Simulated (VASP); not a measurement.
Calculation: r2SCAN meta-GGA, VASP's PBE PAW potentials (set 64) (plane waves; VASP).

Input for VASP

**INCAR**
```
! general
SYSTEM            =  Cu3Au
PREC              =  Accurate
ENCUT             =  400   ! plane-wave cut-off (eV)
LREAL             =  .FALSE.
LASPH             =  .TRUE.

! electronic loop
EDIFF             =  1E-7
NELM              =  100
ALGO              =  Normal   ! blocked Davidson
LMAXMIX           =  6
LMIXTAU           =  .TRUE.

! smearing
ISMEAR            =  1   ! Methfessel-Paxton
SIGMA             =  0.1   ! width (eV)

! functional
METAGGA           =  R2SCAN

! ions
IBRION            =  6   ! finite differences
NSW               =  1   ! most ionic steps
ISIF              =  2   ! forces and stress, cell fixed
POTIM             =  0.015
NFREE             =  2

! output
LWAVE             =  .FALSE.
LCHARG            =  .FALSE.

! other
LPHON_DISPERSION  =  .TRUE.
```

### KPOINTS
```
Automatic mesh
0
G
3 3 3
0 0 0
```

**POSCAR**
```
Cu3Au
1
    7.4759414992     0.0000000000     0.0000000000
    0.0000000000     7.4759414992     0.0000000000
    0.0000000000     0.0000000000     7.4759414992
Cu Au
24 8
Direct
  0.0000000000   0.2500000000   0.2500000000
  0.0000000000   0.2500000000   0.7500000000
  0.0000000000   0.7500000000   0.2500000000
  0.0000000000   0.7500000000   0.7500000000
  0.5000000000   0.2500000000   0.2500000000
  0.5000000000   0.2500000000   0.7500000000
  0.5000000000   0.7500000000   0.2500000000
  0.5000000000   0.7500000000   0.7500000000
  0.2500000000   0.0000000000   0.2500000000
  0.2500000000   0.0000000000   0.7500000000
  0.2500000000   0.5000000000   0.2500000000
  0.2500000000   0.5000000000   0.7500000000
  0.7500000000   0.0000000000   0.2500000000
  0.7500000000   0.0000000000   0.7500000000
  0.7500000000   0.5000000000   0.2500000000
  0.7500000000   0.5000000000   0.7500000000
  0.2500000000   0.2500000000   0.0000000000
  0.2500000000   0.2500000000   0.5000000000
  0.2500000000   0.7500000000   0.0000000000
  0.2500000000   0.7500000000   0.5000000000
  0.7500000000   0.2500000000   0.0000000000
  0.7500000000   0.2500000000   0.5000000000
  0.7500000000   0.7500000000   0.0000000000
  0.7500000000   0.7500000000   0.5000000000
  0.0000000000   0.0000000000   0.0000000000
  0.0000000000   0.0000000000   0.5000000000
  0.0000000000   0.5000000000   0.0000000000
  0.0000000000   0.5000000000   0.5000000000
  0.5000000000   0.0000000000   0.0000000000
  0.5000000000   0.0000000000   0.5000000000
  0.5000000000   0.5000000000   0.0000000000
  0.5000000000   0.5000000000   0.5000000000
```

**QPOINTS**
```
k-points along high-symmetry lines
13
Line-mode
Cartesian
  0.000000   0.000000   0.000000 ! GAMMA
  0.000000   0.133762   0.000000 ! X

  0.000000   0.133762   0.000000 ! X
  0.133762   0.133762   0.000000 ! M

  0.133762   0.133762   0.000000 ! M
  0.000000   0.000000   0.000000 ! GAMMA

  0.000000   0.000000   0.000000 ! GAMMA
  0.133762   0.133762   0.133762 ! R

  0.133762   0.133762   0.133762 ! R
  0.000000   0.133762   0.000000 ! X

  0.133762   0.133762   0.133762 ! R
  0.133762   0.133762   0.000000 ! M
```

POTCAR, in this order: Cu Au (PBE.64 set). Program: vasp_std.

The resulting files:

File OUTCAR:
```
 ion  position               nearest neighbor table
   1  0.000  0.250  0.250-   9 2.64  11 2.64  13 2.64  15 2.64  17 2.64  18 2.64  21 2.64  22 2.64
                            25 2.64  26 2.64  27 2.64  28 2.64
   2  0.000  0.250  0.750-  10 2.64  12 2.64  14 2.64  16 2.64  17 2.64  18 2.64  21 2.64  22 2.64
                            25 2.64  26 2.64  27 2.64  28 2.64
   3  0.000  0.750  0.250-   9 2.64  11 2.64  13 2.64  15 2.64  19 2.64  20 2.64  23 2.64  24 2.64
                            25 2.64  26 2.64  27 2.64  28 2.64
   4  0.000  0.750  0.750-  10 2.64  12 2.64  14 2.64  16 2.64  19 2.64  20 2.64  23 2.64  24 2.64
                            25 2.64  26 2.64  27 2.64  28 2.64
   5  0.500  0.250  0.250-   9 2.64  11 2.64  13 2.64  15 2.64  17 2.64  18 2.64  21 2.64  22 2.64
                            29 2.64  30 2.64  31 2.64  32 2.64
   6  0.500  0.250  0.750-  10 2.64  12 2.64  14 2.64  16 2.64  17 2.64  18 2.64  21 2.64  22 2.64
                            29 2.64  30 2.64  31 2.64  32 2.64
   7  0.500  0.750  0.250-   9 2.64  11 2.64  13 2.64  15 2.64  19 2.64  20 2.64  23 2.64  24 2.64
                            29 2.64  30 2.64  31 2.64  32 2.64
   8  0.500  0.750  0.750-  10 2.64  12 2.64  14 2.64  16 2.64  19 2.64  20 2.64  23 2.64  24 2.64
                            29 2.64  30 2.64  31 2.64  32 2.64
   9  0.250  0.000  0.250-   1 2.64   3 2.64   5 2.64   7 2.64  17 2.64  18 2.64  19 2.64  20 2.64
                            25 2.64  26 2.64  29 2.64  30 2.64
  10  0.250  0.000  0.750-   2 2.64   4 2.64   6 2.64   8 2.64  17 2.64  18 2.64  19 2.64  20 2.64
                            25 2.64  26 2.64  29 2.64  30 2.64
  11  0.250  0.500  0.250-   1 2.64   3 2.64   5 2.64   7 2.64  17 2.64  18 2.64  19 2.64  20 2.64
                            27 2.64  28 2.64  31 2.64  32 2.64
  12  0.250  0.500  0.750-   2 2.64   4 2.64   6 2.64   8 2.64  17 2.64  18 2.64  19 2.64  20 2.64
                            27 2.64  28 2.64  31 2.64  32 2.64
  13  0.750  0.000  0.250-   1 2.64   3 2.64   5 2.64   7 2.64  21 2.64  22 2.64  23 2.64  24 2.64
                            25 2.64  26 2.64  29 2.64  30 2.64
  14  0.750  0.000  0.750-   2 2.64   4 2.64   6 2.64   8 2.64  21 2.64  22 2.64  23 2.64  24 2.64
                            25 2.64  26 2.64  29 2.64  30 2.64
  15  0.750  0.500  0.250-   1 2.64   3 2.64   5 2.64   7 2.64  21 2.64  22 2.64  23 2.64  24 2.64
                            27 2.64  28 2.64  31 2.64  32 2.64
  16  0.750  0.500  0.750-   2 2.64   4 2.64   6 2.64   8 2.64  21 2.64  22 2.64  23 2.64  24 2.64
                            27 2.64  28 2.64  31 2.64  32 2.64
  17  0.250  0.250  0.000-   1 2.64   2 2.64   5 2.64   6 2.64   9 2.64  10 2.64  11 2.64  12 2.64
                            25 2.64  27 2.64  29 2.64  31 2.64
  18  0.250  0.250  0.500-   1 2.64   2 2.64   5 2.64   6 2.64   9 2.64  10 2.64  11 2.64  12 2.64
                            26 2.64  28 2.64  30 2.64  32 2.64
  19  0.250  0.750  0.000-   3 2.64   4 2.64   7 2.64   8 2.64   9 2.64  10 2.64  11 2.64  12 2.64
                            25 2.64  27 2.64  29 2.64  31 2.64
  20  0.250  0.750  0.500-   3 2.64   4 2.64   7 2.64   8 2.64   9 2.64  10 2.64  11 2.64  12 2.64
                            26 2.64  28 2.64  30 2.64  32 2.64
  21  0.750  0.250  0.000-   1 2.64   2 2.64   5 2.64   6 2.64  13 2.64  14 2.64  15 2.64  16 2.64
                            25 2.64  27 2.64  29 2.64  31 2.64
  22  0.750  0.250  0.500-   1 2.64   2 2.64   5 2.64   6 2.64  13 2.64  14 2.64  15 2.64  16 2.64
                            26 2.64  28 2.64  30 2.64  32 2.64
  23  0.750  0.750  0.000-   3 2.64   4 2.64   7 2.64   8 2.64  13 2.64  14 2.64  15 2.64  16 2.64
                            25 2.64  27 2.64  29 2.64  31 2.64
  24  0.750  0.750  0.500-   3 2.64   4 2.64   7 2.64   8 2.64  13 2.64  14 2.64  15 2.64  16 2.64
                            26 2.64  28 2.64  30 2.64  32 2.64
  25  0.000  0.000  0.000-   1 2.64   2 2.64   3 2.64   4 2.64   9 2.64  10 2.64  13 2.64  14 2.64
                            17 2.64  19 2.64  21 2.64  23 2.64
  26  0.000  0.000  0.500-   1 2.64   2 2.64   3 2.64   4 2.64   9 2.64  10 2.64  13 2.64  14 2.64
                            18 2.64  20 2.64  22 2.64  24 2.64
  27  0.000  0.500  0.000-   1 2.64   2 2.64   3 2.64   4 2.64  11 2.64  12 2.64  15 2.64  16 2.64
                            17 2.64  19 2.64  21 2.64  23 2.64
  28  0.000  0.500  0.500-   1 2.64   2 2.64   3 2.64   4 2.64  11 2.64  12 2.64  15 2.64  16 2.64
                            18 2.64  20 2.64  22 2.64  24 2.64
  29  0.500  0.000  0.000-   5 2.64   6 2.64   7 2.64   8 2.64   9 2.64  10 2.64  13 2.64  14 2.64
                            17 2.64  19 2.64  21 2.64  23 2.64
  30  0.500  0.000  0.500-   5 2.64   6 2.64   7 2.64   8 2.64   9 2.64  10 2.64  13 2.64  14 2.64
                            18 2.64  20 2.64  22 2.64  24 2.64
  31  0.500  0.500  0.000-   5 2.64   6 2.64   7 2.64   8 2.64  11 2.64  12 2.64  15 2.64  16 2.64
                            17 2.64  19 2.64  21 2.64  23 2.64
  32  0.500  0.500  0.500-   5 2.64   6 2.64   7 2.64   8 2.64  11 2.64  12 2.64  15 2.64  16 2.64
                            18 2.64  20 2.64  22 2.64  24 2.64
  LATTYP: Found a simple cubic cell.
 ALAT       =     7.4759414992
 Subroutine PRICEL returns following result:
  LATTYP: Found a simple cubic cell.
 ALAT       =     3.7379707496
 Subroutine GETGRP returns: Found 48 space group operations
The static configuration has the point symmetry O_h .
The dynamic configuration has the point symmetry O_h .
 Subroutine INISYM returns: Found 48 space group operations
 Subroutine IBZKPT returns following result:
...
```

OSZICAR:
```
...
DAV:  24    -0.666019669908E+03    0.32473E-06   -0.36904E-08   928   0.941E-04    0.317E-04
DAV:  25    -0.666019669825E+03    0.82371E-07   -0.12807E-08   928   0.586E-04
   1 F= -.66601967E+03 E0= -.66602375E+03  d E =0.122495E-01
 Found     3 degrees of freedom:
       N       E                     dE             d eps       ncg     rms          rms(c)
DAV:   1    -0.666015226134E+03    0.44438E-02   -0.13123E+00  2571   0.245E+00    0.729E-02
DAV:   2    -0.666019102224E+03   -0.38761E-02   -0.26275E-02  3576   0.756E-01    0.897E-02
DAV:   3    -0.666019437674E+03   -0.33545E-03   -0.12176E-03  3181   0.439E-01    0.514E-02
DAV:   4    -0.666019448685E+03   -0.11011E-04   -0.21217E-04  3616   0.152E-01    0.437E-02
DAV:   5    -0.666019398147E+03    0.50537E-04   -0.12321E-04  3768   0.725E-02    0.149E-02
DAV:   6    -0.666019416130E+03   -0.17983E-04   -0.73509E-05  3800   0.914E-02    0.115E-02
DAV:   7    -0.666019415146E+03    0.98407E-06   -0.82595E-06  2904   0.511E-02    0.627E-03
DAV:   8    -0.666019414554E+03    0.59254E-06   -0.28235E-06  3464   0.102E-02    0.341E-03
DAV:   9    -0.666019413952E+03    0.60217E-06   -0.58766E-07  2952   0.848E-03    0.190E-03
DAV:  10    -0.666019413782E+03    0.16968E-06   -0.46101E-07  2856   0.754E-03    0.551E-04
DAV:  11    -0.666019413804E+03   -0.22272E-07   -0.23337E-07  1888   0.304E-03
   2 F= -.66601941E+03 E0= -.66602349E+03  d E =0.122422E-01
       N       E                     dE             d eps       ncg     rms          rms(c)
DAV:   1    -0.666003089451E+03    0.16324E-01   -0.44799E+00  2576   0.458E+00    0.149E-01
DAV:   2    -0.666018347560E+03   -0.15258E-01   -0.10461E-01  3589   0.150E+00    0.184E-01
DAV:   3    -0.666019510458E+03   -0.11629E-02   -0.47534E-03  3133   0.925E-01    0.102E-01
DAV:   4    -0.666019553583E+03   -0.43125E-04   -0.95421E-04  3568   0.310E-01    0.855E-02
DAV:   5    -0.666019360881E+03    0.19270E-03   -0.56197E-04  3765   0.169E-01    0.254E-02
DAV:   6    -0.666019416574E+03   -0.55694E-04   -0.25944E-04  3776   0.172E-01    0.211E-02
DAV:   7    -0.666019414901E+03    0.16736E-05   -0.31996E-05  2773   0.949E-02    0.113E-02
DAV:   8    -0.666019414646E+03    0.25515E-06   -0.12289E-05  3600   0.207E-02    0.551E-03
DAV:   9    -0.666019414038E+03    0.60747E-06   -0.19208E-06  3520   0.162E-02    0.322E-03
DAV:  10    -0.666019413956E+03    0.81905E-07   -0.10273E-06  3408   0.136E-02    0.108E-03
DAV:  11    -0.666019413755E+03    0.20112E-06   -0.66745E-07  3192   0.547E-03    0.714E-04
DAV:  12    -0.666019413860E+03   -0.10508E-06   -0.94202E-08  1616   0.223E-03    0.373E-04
DAV:  13    -0.666019413861E+03   -0.32014E-09   -0.53691E-08  1368   0.219E-03
   3 F= -.66601941E+03 E0= -.66602349E+03  d E =0.122422E-01
       N       E                     dE             d eps       ncg     rms          rms(c)
DAV:   1    -0.666010487087E+03    0.89268E-02   -0.26115E+00  3461   0.356E+00    0.126E-01
DAV:   2    -0.666018297602E+03   -0.78105E-02   -0.54473E-02  4904   0.117E+00    0.134E-01
DAV:   3    -0.666018933171E+03   -0.63557E-03   -0.24571E-03  4013   0.682E-01    0.641E-02
DAV:   4    -0.666018992381E+03   -0.59210E-04   -0.60997E-04  4976   0.202E-01    0.503E-02
DAV:   5    -0.666018935363E+03    0.57018E-04   -0.20651E-04  4680   0.149E-01    0.197E-02
DAV:   6    -0.666018953799E+03   -0.18436E-04   -0.90839E-05  5032   0.119E-01    0.121E-02
DAV:   7    -0.666018953657E+03    0.14224E-06   -0.15458E-05  3792   0.660E-02    0.570E-03
DAV:   8    -0.666018953539E+03    0.11763E-06   -0.43335E-06  4152   0.150E-02    0.326E-03
DAV:   9    -0.666018953046E+03    0.49337E-06   -0.94333E-07  3840   0.127E-02    0.231E-03
DAV:  10    -0.666018952754E+03    0.29142E-06   -0.51746E-07  3744   0.942E-03    0.887E-04
DAV:  11    -0.666018952406E+03    0.34839E-06   -0.64817E-07  4040   0.486E-03    0.557E-04
DAV:  12    -0.666018952614E+03   -0.20771E-06   -0.26228E-07  2504   0.297E-03    0.368E-04
DAV:  13    -0.666018952636E+03   -0.22548E-07   -0.62880E-08  1832   0.226E-03
   4 F= -.66601895E+03 E0= -.66602303E+03  d E =0.122445E-01
       N       E                     dE             d eps       ncg     rms          rms(c)
DAV:   1    -0.666004275705E+03    0.14677E-01   -0.40889E+00  3445   0.443E+00    0.200E-01
DAV:   2    -0.666018210074E+03   -0.13934E-01   -0.91272E-02  4882   0.147E+00    0.188E-01
DAV:   3    -0.666019035797E+03   -0.82572E-03   -0.41869E-03  4048   0.930E-01    0.101E-01
DAV:   4    -0.666019044696E+03   -0.88992E-05   -0.10044E-03  5000   0.319E-01    0.805E-02
DAV:   5    -0.666018927623E+03    0.11707E-03   -0.53962E-04  5096   0.213E-01    0.254E-02
DAV:   6    -0.666018955233E+03   -0.27610E-04   -0.15229E-04  5072   0.169E-01    0.170E-02
DAV:   7    -0.666018954350E+03    0.88278E-06   -0.27632E-05  3744   0.904E-02    0.841E-03
DAV:   8    -0.666018953272E+03    0.10778E-05   -0.83438E-06  4552   0.210E-02    0.424E-03
DAV:   9    -0.666018952921E+03    0.35115E-06   -0.15517E-06  4088   0.164E-02    0.282E-03
DAV:  10    -0.666018952776E+03    0.14497E-06   -0.75522E-07  4184   0.128E-02    0.108E-03
DAV:  11    -0.666018952485E+03    0.29086E-06   -0.55905E-07  3944   0.491E-03    0.661E-04
DAV:  12    -0.666018952643E+03   -0.15752E-06   -0.77722E-08  1984   0.260E-03    0.386E-04
DAV:  13    -0.666018952665E+03   -0.21966E-07   -0.44106E-08  1856   0.183E-03
   5 F= -.66601895E+03 E0= -.66602303E+03  d E =0.122445E-01
       N       E                     dE             d eps       ncg     rms          rms(c)
DAV:   1    -0.666005695628E+03    0.13257E-01   -0.27152E+00  2571   0.342E+00    0.141E-01
DAV:   2    -0.666017931747E+03   -0.12236E-01   -0.86918E-02  3872   0.126E+00    0.107E-01
DAV:   3    -0.666018625997E+03   -0.69425E-03   -0.24612E-03  3661   0.476E-01    0.802E-02
DAV:   4    -0.666018596737E+03    0.29260E-04   -0.23714E-04  3008   0.244E-01    0.669E-02
DAV:   5    -0.666018460742E+03    0.13599E-03   -0.40364E-04  3776   0.106E-01    0.207E-02
DAV:   6    -0.666018536369E+03   -0.75627E-04   -0.17921E-04  3725   0.804E-02    0.130E-02
DAV:   7    -0.666018536572E+03   -0.20262E-06   -0.17175E-05  3024   0.618E-02    0.923E-03
DAV:   8    -0.666018536166E+03    0.40643E-06   -0.56923E-06  3768   0.343E-02    0.490E-03
DAV:   9    -0.666018536073E+03    0.92703E-07   -0.42104E-06  3680   0.111E-02    0.109E-03
DAV:  10    -0.666018536217E+03   -0.14417E-06   -0.48677E-07  2464   0.572E-03    0.704E-04
DAV:  11    -0.666018536287E+03   -0.69573E-07   -0.12386E-07  1392   0.471E-03
   6 F= -.66601854E+03 E0= -.66602262E+03  d E =0.122494E-01
       N       E                     dE             d eps       ncg     rms          rms(c)
DAV:   1    -0.665988744366E+03    0.29792E-01   -0.48303E+00  2532   0.340E+00    0.183E-01
DAV:   2    -0.666017517970E+03   -0.28774E-01   -0.19503E-01  3856   0.170E+00    0.148E-01
DAV:   3    -0.666018773924E+03   -0.12560E-02   -0.44217E-03  3640   0.484E-01    0.123E-01
DAV:   4    -0.666018654545E+03    0.11938E-03   -0.31702E-04  3165   0.268E-01    0.106E-01
DAV:   5    -0.666018349799E+03    0.30475E-03   -0.11109E-03  3784   0.189E-01    0.230E-02
DAV:   6    -0.666018481874E+03   -0.13208E-03   -0.50420E-04  2810   0.667E-02    0.154E-02
DAV:   7    -0.666018534418E+03   -0.52544E-04   -0.88892E-05  3402   0.443E-02    0.104E-02
DAV:   8    -0.666018535715E+03   -0.12965E-05   -0.52254E-06  3536   0.365E-02    0.654E-03
DAV:   9    -0.666018536254E+03   -0.53922E-06   -0.21712E-06  3864   0.247E-02    0.179E-03
DAV:  10    -0.666018535984E+03    0.26955E-06   -0.80062E-07  3152   0.677E-03    0.951E-04
DAV:  11    -0.666018536119E+03   -0.13511E-06   -0.11221E-07  1416   0.494E-03    0.742E-04
DAV:  12    -0.666018536223E+03   -0.10376E-06   -0.54277E-08  1368   0.342E-03    0.360E-04
DAV:  13    -0.666018536274E+03   -0.50488E-07   -0.44736E-08  1424   0.144E-03
   7 F= -.66601854E+03 E0= -.66602262E+03  d E =0.122494E-01
```

File OUTCAR:
```
------------------------ aborting loop because EDIFF is reached ----------------------------------------
  FORCE on cell =-STRESS in cart. coord.  units (eV):
  Direction    XX          YY          ZZ          XY          YZ          ZX
  --------------------------------------------------------------------------------------
  Total       -2.1887578     -2.1897006     -2.1897006     -0.0000000     -0.0000000      0.0000000
  in kB       -8.3928720     -8.3964875     -8.3964875     -0.0000000     -0.0000000      0.0000000
  external PRESSURE =      -8.3952823 kB  Pullay stress =       0.0000000 kB
  volume of cell :      417.83
      direct lattice vectors                 reciprocal lattice vectors
     7.475941499  0.000000000  0.000000000     0.133762416  0.000000000  0.000000000
     0.000000000  7.475941499  0.000000000     0.000000000  0.133762416  0.000000000
     0.000000000  0.000000000  7.475941499     0.000000000  0.000000000  0.133762416
 POSITION                                       TOTAL-FORCE (eV/Angst)
 -----------------------------------------------------------------------------------
      0.00000      1.86899      1.86899         0.002997     -0.000036     -0.000036
      0.00000      1.86899      5.60696         0.002997     -0.000036      0.000036
      0.00000      5.60696      1.86899         0.002997      0.000036     -0.000036
      0.00000      5.60696      5.60696         0.002997      0.000036      0.000036
      3.73797      1.86899      1.86899        -0.001301     -0.000000     -0.000000
      3.73797      1.86899      5.60696        -0.001301     -0.000000      0.000000
      3.73797      5.60696      1.86899        -0.001301      0.000000     -0.000000
      3.73797      5.60696      5.60696        -0.001301      0.000000      0.000000
      1.86899      0.00000      1.86899        -0.018857      0.000000     -0.020306
      1.86899      0.00000      5.60696        -0.018857      0.000000      0.020306
      1.86899      3.73797      1.86899        -0.000165      0.000000      0.000590
      1.86899      3.73797      5.60696        -0.000165      0.000000     -0.000590
      5.60696      0.00000      1.86899        -0.019748      0.000000      0.021569
      5.60696      0.00000      5.60696        -0.019748      0.000000     -0.021569
      5.60696      3.73797      1.86899        -0.000176      0.000000     -0.000600
      5.60696      3.73797      5.60696        -0.000176      0.000000      0.000600
      1.86899      1.86899      0.00000        -0.018857     -0.020306      0.000000
      1.86899      1.86899      3.73797        -0.000165      0.000590      0.000000
      1.86899      5.60696      0.00000        -0.018857      0.020306      0.000000
      1.86899      5.60696      3.73797        -0.000165     -0.000590     -0.000000
      5.60696      1.86899      0.00000        -0.019748      0.021569      0.000000
      5.60696      1.86899      3.73797        -0.000176     -0.000600      0.000000
      5.60696      5.60696      0.00000        -0.019748     -0.021569      0.000000
      5.60696      5.60696      3.73797        -0.000176      0.000600      0.000000
     -0.01500      0.00000      0.00000         0.151032      0.000000      0.000000
      0.00000      0.00000      3.73797         0.001661      0.000000     -0.000000
      0.00000      3.73797      0.00000         0.001661      0.000000     -0.000000
      0.00000      3.73797      3.73797         0.003397      0.000000      0.000000
      3.73797      0.00000      0.00000        -0.009356      0.000000      0.000000
      3.73797      0.00000      3.73797         0.002336      0.000000     -0.000000
      3.73797      3.73797      0.00000         0.002336      0.000000      0.000000
      3.73797      3.73797      3.73797        -0.004071      0.000000      0.000000
 -----------------------------------------------------------------------------------
    total drift:                                0.000173     -0.000000      0.000001
  FREE ENERGIE OF THE ION-ELECTRON SYSTEM (eV)
  ---------------------------------------------------
  free  energy   TOTEN  =      -666.0185362737 eV

  energy  without entropy=     -666.0307856649  energy(sigma->0) =     -666.02261940
```
(Selected blocks of OUTCAR.)

The cell is a supercell, built from Cu3Au (L1_2).
